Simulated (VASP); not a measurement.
Calculation: PBEsol GGA, VASP's PBE PAW potentials (set 64) (plane waves; VASP).

Input for VASP

INCAR:
```
SYSTEM = Rb
PREC = Accurate
ENCUT = 400
EDIFF = 1E-6
NELM = 100
ALGO = Normal
LREAL = .FALSE.
LASPH = .TRUE.
ISMEAR = 1
SIGMA = 0.1
GGA = PS
LMAXMIX = 4
LWAVE = .FALSE.
LCHARG = .FALSE.
IBRION = 2
ISIF = 3
NSW = 60
EDIFFG = -0.01
```

POSCAR:
```
Rb
1
    4.5381423920     0.0000000000     0.0000000000
    0.0000000000     4.5381423920     0.0000000000
    0.0000000000    -0.0000000000     4.5381423920
Rb
1
Direct
  0.0000000000   0.0000000000   0.0000000000
```

KPOINTS:
```
kpoints
0
G
  7 7 7
```

POTCAR, in this order: Rb_sv (PBE.64 set). Program: vasp_std.

Output of the run:

**OSZICAR**
```
       N       E                     dE             d eps       ncg     rms          rms(c)
DAV:   1     0.411850058951E+02    0.41185E+02   -0.29877E+03   320   0.668E+02
DAV:   2     0.129924748418E+01   -0.39886E+02   -0.39480E+02   344   0.133E+02
DAV:   3    -0.868676332751E+00   -0.21679E+01   -0.21684E+01   440   0.355E+01
DAV:   4    -0.931457670019E+00   -0.62781E-01   -0.62769E-01   520   0.478E+00
DAV:   5    -0.931756431350E+00   -0.29876E-03   -0.29876E-03   480   0.268E-01    0.945E-01
DAV:   6    -0.930040235280E+00    0.17162E-02   -0.25847E-03   512   0.322E-01    0.578E-01
DAV:   7    -0.929210426665E+00    0.82981E-03   -0.49179E-03   408   0.444E-01    0.599E-02
DAV:   8    -0.929236096044E+00   -0.25669E-04   -0.20879E-04   488   0.130E-01    0.290E-02
DAV:   9    -0.929243767114E+00   -0.76711E-05   -0.11590E-05   464   0.311E-02    0.689E-03
DAV:  10    -0.929242750559E+00    0.10166E-05   -0.77328E-06   472   0.180E-02    0.823E-04
DAV:  11    -0.929242776645E+00   -0.26086E-07   -0.19253E-07   240   0.362E-03
   1 F= -.92924278E+00 E0= -.92953690E+00  d E =-.929243E+00
```

OUTCAR:
```
------------------------ aborting loop because EDIFF is reached ----------------------------------------
  FORCE on cell =-STRESS in cart. coord.  units (eV):
  Direction    XX          YY          ZZ          XY          YZ          ZX
  --------------------------------------------------------------------------------------
  Total        0.0000491      0.0000491      0.0000491      0.0000000      0.0000000     -0.0000000
  in kB        0.0008418      0.0008418      0.0008418      0.0000000      0.0000000     -0.0000000
  external PRESSURE =       0.0008418 kB  Pullay stress =       0.0000000 kB
  volume of cell :       93.46
      direct lattice vectors                 reciprocal lattice vectors
     4.538142392  0.000000000  0.000000000     0.220354478  0.000000000  0.000000000
     0.000000000  4.538142392  0.000000000     0.000000000  0.220354478  0.000000000
     0.000000000  0.000000000  4.538142392     0.000000000  0.000000000  0.220354478
 POSITION                                       TOTAL-FORCE (eV/Angst)
 -----------------------------------------------------------------------------------
      0.00000      0.00000      0.00000         0.000000      0.000000      0.000000
 -----------------------------------------------------------------------------------
    total drift:                               -0.000000     -0.000000     -0.000000
  FREE ENERGIE OF THE ION-ELECTRON SYSTEM (eV)
  ---------------------------------------------------
  free  energy   TOTEN  =        -0.9292427766 eV

  energy  without entropy=       -0.9301251378  energy(sigma->0) =       -0.92953690

 reached required accuracy - stopping structural energy minimisation
```
(Selected blocks of OUTCAR.)

File OUTCAR:
```
 val. band max:       -0.2034180307   @ k =   0.4286   0.1429   0.1429

 cond. band min:      -0.0451788956   @ k =   0.2857   0.2857   0.2857


 Fermi energy:        -0.1121157384

 k-point     1 :       0.0000    0.0000    0.0000
  band No.  band energies     occupation
      1     -29.1037      2.00000
      2     -13.1330      2.00000
      3     -13.1330      2.00000
      4     -13.1330      2.00000
      5      -2.0326      2.00000
      6       2.2327      0.00000
      7       2.2327      0.00000
      8       5.7915      0.00000

 k-point     2 :       0.1429    0.0000    0.0000
  band No.  band energies     occupation
      1     -29.1027      2.00000
      2     -13.1603      2.00000
      3     -13.1307      2.00000
      4     -13.1307      2.00000
      5      -1.8467      2.00000
      6       2.1282      0.00000
      7       2.3224      0.00000
      8       5.0462      0.00000

 k-point     3 :       0.2857    0.0000    0.0000
  band No.  band energies     occupation
      1     -29.1003      2.00000
      2     -13.2206      2.00000
      3     -13.1255      2.00000
      4     -13.1255      2.00000
      5      -1.3206      2.00000
      6       1.5286     -0.00000
      7       2.5539      0.00000
      8       4.4342      0.00000

 k-point     4 :       0.4286    0.0000    0.0000
  band No.  band energies     occupation
      1     -29.0984      2.00000
      2     -13.2681      2.00000
      3     -13.1213      2.00000
      4     -13.1213      2.00000
      5      -0.5485      2.00000
      6       0.5615     -0.00000
      7       2.7844      0.00000
      8       4.1040      0.00000

 k-point     5 :       0.1429    0.1429    0.0000
  band No.  band energies     occupation
      1     -29.1016      2.00000
      2     -13.1590      2.00000
      3     -13.1565      2.00000
      4     -13.1284      2.00000
      5      -1.6630      2.00000
      6       2.1947      0.00000
      7       2.2784      0.00000
...
```

The structure was generated: Rb was put into the simple-cubic type (Pm-3m), which need not be its known phase. It was relaxed first. The start is the result of an earlier pass. This is a metal with a half-filled band: the space between "val. band max" and "cond. band min" comes from the coarse 7 × 7 × 7 mesh and is no band gap.
